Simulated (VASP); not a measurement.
**Si: single point with PBE**

The system is Si.

```
Si
1.0
    -1.32751    1.65264    1.65287
     1.32751   -1.65264    1.65287
     1.32751    1.65264   -1.65287
Si
1
Cartesian
  0.0000 0.0000 1.6529
```

The cell was built from a structure type or drawn by symmetry, and may not be a known phase.

| Quantity | Value |
| --- | --- |
| Program | VASP 6.6.1 |
| Task | single point |
| Functional | PBE |
| Potentials or basis | VASP PAW PBE potentials, release 64 (Si) |
| Cutoff | 520 eV |
| k mesh | 28 × 28 × 28 |
| Occupations | gaussian, width 0.1 eV |
| Spin | no spin polarisation |
| Dipole correction | no |
| Further INCAR settings | ALGO = Normal; EDIFF = 1e-06; NBANDS = 8 |

```yaml
Pressure: 0.0 GPa
Band_gap_on_the_k_mesh: zero (bands 2 and 3 overlap by 13.02 eV)
```

Levels at points of the mesh, in eV from the Fermi level:
```
           k point  band 1  band 2  band 3  band 4  band 5
(0.00, 0.00, 0.00)  -14.39    9.38    9.67    9.68   12.68
(0.50, 0.00, 0.00)   -8.48   -7.17    8.95   11.44   11.61
(0.00, 0.50, 0.00)   -6.22   -5.94    4.63    6.28    6.34
(0.50, 0.50, 0.00)   -6.22   -5.94    4.63    6.28    6.34
(0.50, 0.50, 0.50)   -2.40   -2.40   -1.75    1.29    4.33
```

Wall time 2.4 min on 1 thread of Intel(R) Xeon(R) Platinum 8259CL CPU @ 2.50GHz (Skylake/Cascade Lake), with other jobs on the host, peak memory 0.39 GiB.
